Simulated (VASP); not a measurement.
# TiB16N16: single point with PBEsol

TiB16N16, a slab with vacuum:

```
CELL_PARAMETERS angstrom
10.04000 0.00000 0.00000
-5.02000 8.69490 0.00000
0.00000 0.00000 12.00000
ATOMIC_POSITIONS crystal
B 0.00042 0.00092 0.08502
B 0.00039 0.25498 0.08446
B 0.00148 0.50395 0.08287
B 0.00148 0.75301 0.08330
B 0.25243 0.00295 0.08634
B 0.25450 0.25497 0.08449
B 0.25243 0.50496 0.08600
B 0.25187 0.75367 0.08583
B 0.50171 0.00351 0.08580
B 0.50238 0.25390 0.08291
B 0.50238 0.50395 0.08289
B 0.50170 0.75367 0.08584
B 0.75043 0.00295 0.08636
B 0.75143 0.25390 0.08290
B 0.75177 0.50362 0.08191
B 0.75144 0.75301 0.08331
N 0.16835 0.08705 0.08634
N 0.16833 0.33677 0.08592
N 0.16848 0.58702 0.08511
N 0.16848 0.83691 0.08549
N 0.41846 0.08691 0.08526
N 0.42025 0.33786 0.08123
N 0.41845 0.58702 0.08514
N 0.41843 0.83695 0.08629
N 0.66835 0.08691 0.08526
N 0.66847 0.33704 0.08219
N 0.66847 0.58691 0.08237
N 0.66835 0.83692 0.08551
N 0.91861 0.08705 0.08636
N 0.91751 0.33786 0.08119
N 0.91834 0.58691 0.08235
N 0.91753 0.83515 0.08194
Ti 0.08564 0.17149 0.24599
```

The cell was built by a generator and needn't be a form met in nature.

| Item | Value |
| --- | --- |
| Program | VASP 6.6.1 |
| Task | single point |
| Functional | PBEsol |
| Potentials or basis | VASP PAW PBE potentials, release 64 (B, N, Ti_sv) |
| Cutoff | 520 eV |
| k mesh | 1 × 1 × 1 |
| Occupations | fermi-dirac, width 0.02 eV |
| Spin | collinear spin, typed start |
| Dipole correction | no |
| Further INCAR settings | LREAL = Auto; ALGO = Normal; EDIFF = 1e-06; NBANDS = 96 |

The largest force is 0.018 eV/Å, the band gap on the k mesh is 0.60 eV, direct and the net moment is 4.00 μB per cell. The site moments are B +0.05, +0.01, +0.00; N +0.00, +0.01, -0.00; Ti +2.06 μB and the valence electrons inside the program's atomic spheres are B 2.18, 2.17, 2.15, 2.16; N 3.98, 4.00, 4.01; Ti 10.26.

Forces in eV/Å, atoms in the order of the input:
```
B   -0.002 -0.010 -0.010
B   -0.008  0.003 -0.008
B    0.003  0.003  0.001
B    0.003  0.000 -0.002
B   -0.001  0.002 -0.001
B    0.007  0.005 -0.009
B    0.000 -0.002 -0.004
B    0.000  0.001  0.000
B    0.000 -0.002  0.003
B    0.000  0.000 -0.001
B   -0.003  0.005  0.001
B    0.001  0.000  0.000
B    0.002  0.001 -0.002
B    0.000  0.000 -0.001
B    0.000 -0.001 -0.001
B   -0.004  0.001 -0.002
N   -0.002  0.002  0.002
N    0.001 -0.003  0.006
N   -0.002  0.000  0.003
N   -0.001  0.000 -0.001
N    0.000 -0.001  0.000
N   -0.005 -0.004  0.003
N    0.002  0.000  0.003
N    0.000  0.001  0.000
N   -0.001  0.000  0.001
N    0.000 -0.003  0.001
N   -0.001  0.001  0.000
N    0.001 -0.001 -0.001
N    0.002  0.001  0.001
N    0.005 -0.003  0.003
N    0.001  0.001  0.000
N    0.000  0.005 -0.001
Ti   0.001 -0.004  0.017
```

Levels at points of the mesh, in eV from the valence-band top:
Spin up:
```
           k point  band 68  band 69  band 70  band 71  band 72  band 73  band 74  band 75  band 76  band 77
(0.00, 0.00, 0.00)    -4.19    -0.72    -0.72    -0.71     0.00     0.60     0.60     1.44     1.62     1.62
```
Spin down:
```tsv
k point	band 65	band 66	band 67	band 68	band 69	band 70	band 71	band 72
(0.00, 0.00, 0.00)	-4.33	-4.17	-4.17	-4.15	0.76	0.76	0.97	1.39
```

It took 11 min on 1 thread of Intel(R) Xeon(R) Platinum 8488C (Sapphire Rapids), with other jobs on the host, peak memory 1.5 GiB.

Caveat: the PAW data sets were made with another functional, which shifts forces and pressure a little. A hybrid or GW would open this gap; PBEsol tends to underestimate it.
